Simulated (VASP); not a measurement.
Given:

```
Sr
1.0
    0.00000     2.35558     2.35558
    2.35558     0.00000     2.35558
    2.35558     2.35558     0.00000
Sr
1
Direct
  0.00000   0.00000   0.00000
```

Level of theory: LDA (Ceperley-Alder, Perdew-Zunger), VASP's LDA PAW potentials (set 64) (plane waves; VASP). Settings: 500 eV cut-off, 13×13×13 Γ-centred mesh, first-order Methfessel-Paxton smearing of 0.10 eV, potentials Sr_sv.

Energy and stress use the plane-wave basis of the starting cell.

### Question
The ions, cell shape and volume at an external pressure of 30.0 GPa are relaxed. Which structure does the run end with?

### Answer

```
Sr
1.0
    0.00000     2.24696     2.24696
    2.24696     0.00000     2.24696
    2.24696     2.24696     0.00000
Sr
1
Cartesian
  0.00000   0.00000   0.00000
```
Space group Fm-3m (225), at a tolerance of 0.03 Å.

### Question
How do energy and volume change from the first to the last step?

### Answer
The energy (σ→0) changes by +534.1 meV/atom and the volume by -13.2 %, in 3 ionic steps.

The material is Sr held in the fcc structure, which is hypothetical at this pressure: real strontium leaves fcc for other phases at much lower pressure. This run relaxes it under an external pressure of 30 GPa. Symmetry was kept, so distortions that lower it aren't found.
